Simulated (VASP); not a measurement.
Method: revPBE GGA, VASP's PBE PAW potentials (set 64) (plane waves; VASP 6.6.1).

VASP input:

File KPOINTS:
```
k-points along high-symmetry lines
15
Line-mode
Reciprocal
  0.000000   0.000000   0.000000 ! GAMMA
  0.000000   0.500000   0.000000 ! X

  0.000000   0.500000   0.000000 ! X
  0.500000   0.500000   0.000000 ! M

  0.500000   0.500000   0.000000 ! M
  0.000000   0.000000   0.000000 ! GAMMA

  0.000000   0.000000   0.000000 ! GAMMA
  0.500000   0.500000   0.500000 ! R

  0.500000   0.500000   0.500000 ! R
  0.000000   0.500000   0.000000 ! X

  0.500000   0.500000   0.500000 ! R
  0.500000   0.500000   0.000000 ! M
```

**INCAR**
```
ALGO = Normal
EDIFF = 1E-7
ENCUT = 520
GGA = RE
ICHARG = 11
ISMEAR = 0
ISPIN = 2
LASPH = T
LCHARG = F
LMAXMIX = 4
LORBIT = 11
LREAL = F
LWAVE = F
MAGMOM = 1.4 -1.4
NELM = 100
PREC = Accurate
SIGMA = 0.05
SYSTEM = Cr
```

### POSCAR
```
Cr
5.7838020
  0.5000000084   0.0000000000   0.0000000000
  0.0000000000   0.5000000084   0.0000000000
  0.0000000000   0.0000000000   0.5000000084
Cr
2
Cartesian
  0.0000000000   0.0000000000   0.0000000000
  0.2500000042   0.2500000042   0.2500000042
```

POTCAR, in this order: Cr_pv (PBE.64 set). Program: vasp_std. Read from the step before: CHGCAR.

Output

File OSZICAR:
```
       N       E                     dE             d eps       ncg     rms          rms(c)
DAV:   1     0.231625242703E+03    0.23163E+03   -0.14818E+04  5768   0.186E+03
DAV:   2    -0.106562373462E+02   -0.24228E+03   -0.24049E+03  6280   0.496E+02
DAV:   3    -0.181734914950E+02   -0.75173E+01   -0.74349E+01  7344   0.100E+02
DAV:   4    -0.182970346971E+02   -0.12354E+00   -0.12343E+00  7456   0.121E+01
DAV:   5    -0.183004395782E+02   -0.34049E-02   -0.34048E-02  8192   0.144E+00
DAV:   6    -0.183005133452E+02   -0.73767E-04   -0.73767E-04  7800   0.172E-01
DAV:   7    -0.183005144311E+02   -0.10859E-05   -0.10866E-05  7440   0.165E-02
DAV:   8    -0.183005144501E+02   -0.18929E-07   -0.18634E-07  4544   0.181E-03
   1 F= -.18300514E+02 E0= -.18300141E+02  d E =-.746879E-03  mag=    -0.0000
```

### OUTCAR
```



 magnetization (x)

# of ion       s       p       d       tot
------------------------------------------
    1        0.009   0.020   1.307   1.336
    2       -0.009  -0.020  -1.307  -1.336
--------------------------------------------------
tot          0.000   0.000   0.000   0.000
```
(Selected blocks of OUTCAR.)

### OUTCAR
```
 val. band max:       10.7173761717   @ k =   0.1429   0.5000   0.1429

 cond. band min:      10.7526482550   @ k =   0.4286   0.4286   0.0000



 spin component 1

 k-point     1 :       0.0000    0.0000    0.0000
  band No.  band energies     occupation
      1     -33.2845      1.00000
      2     -33.2845      1.00000
      3     -33.2845      1.00000
      4     -31.7469      1.00000
      5     -31.7469      1.00000
      6     -31.7469      1.00000
      7       2.7355      1.00000
      8       6.4184      1.00000
      9       6.4184      1.00000
     10       9.5354      1.00000
     11       9.5354      1.00000
     12       9.5354      1.00000
     13      11.6968      0.00000
     14      11.6968      0.00000
     15      13.0357      0.00000
     16      13.0357      0.00000

 k-point     2 :       0.0000    0.0357    0.0000
  band No.  band energies     occupation
      1     -33.2857      1.00000
      2     -33.2838      1.00000
      3     -33.2838      1.00000
      4     -31.7494      1.00000
      5     -31.7474      1.00000
      6     -31.7474      1.00000
      7       2.7626      1.00000
      8       6.4320      1.00000
      9       6.4332      1.00000
     10       9.5330      1.00000
     11       9.5330      1.00000
     12       9.5434      1.00000
     13      11.6785      0.00000
     14      11.7038      0.00000
     15      13.0002      0.00000
     16      13.0002      0.00000

 k-point     3 :       0.0000    0.0714    0.0000
  band No.  band energies     occupation
      1     -33.2892      1.00000
      2     -33.2817      1.00000
      3     -33.2817      1.00000
      4     -31.7569      1.00000
      5     -31.7489      1.00000
      6     -31.7489      1.00000
      7       2.8435      1.00000
      8       6.4728      1.00000
      9       6.4766      1.00000
     10       9.5260      1.00000
     11       9.5261      1.00000
     12       9.5675      1.00000
...
```

The density is held fixed in this step, so its total energy and stress have no physical meaning. The printed site moments are summed over the k-points of the path alone, not over a full mesh, so they aren't the crystal's converged moments either. The crystal is a metal: band 13 crosses the Fermi level along the path. The "val. band max" and "cond. band min" lines only give the sampled levels just below and above the Fermi level, not the edges of a gap.

The compound is Cr in the bcc, AFM order structure. It was relaxed first.
